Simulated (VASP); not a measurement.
```yaml
crystal:
  lattice:
    - [-1.60167, 1.64981, 2.50234]
    - [1.60167, -1.64981, 2.50234]
    - [1.60167, 1.64981, -2.50234]
  atoms:
    - { symbol: In, position: [0.00000, 0.00000, 0.00000] }
```

The base run (VASP): PBE GGA, plane waves, VASP's PBE PAW potentials (set 64). Numerical set-up: 400 eV cut-off, 14×14×14 Γ-centred mesh, first-order Methfessel-Paxton smearing of 0.10 eV, potentials In_d.

One setting is varied; ΔE counts from the base run. The base run took about 30 core-seconds. Costs are core time on shared hosts, one run each; read them as rough ratios.

Pressures at a finite cut-off, here 400 eV, hold a Pulay part, which this task's highest cut-off puts under 0.2 GPa.

| setting | cost over the base run | electronic steps | ΔE (meV/atom) | pressure (GPa) |
|---|---|---|---|---|
| PREC = Normal | within a factor of 2 | 10 | -0.1 | 1.40 |
| PREC = Low | within a factor of 2 | 10 | -1.9 | 1.37 |
| LASPH = .FALSE. | within a factor of 2 | 10 | 0.0 | 1.40 |
| PREC = Single | within a factor of 2 | 10 | -0.7 | 1.44 |
| base run | reference | 10 | 0.0 | 1.40 |
| ADDGRID = .TRUE. | within a factor of 2 | 10 | 0.0 | 1.40 |
| LREAL = Auto | within a factor of 2 | 10 | -0.2 | 1.41 |

Left out are runs that failed, have no time on record or changed the cell.

The compound is In in the bct structure. The cell was not relaxed at this level, it is distorted from the ideal structure.
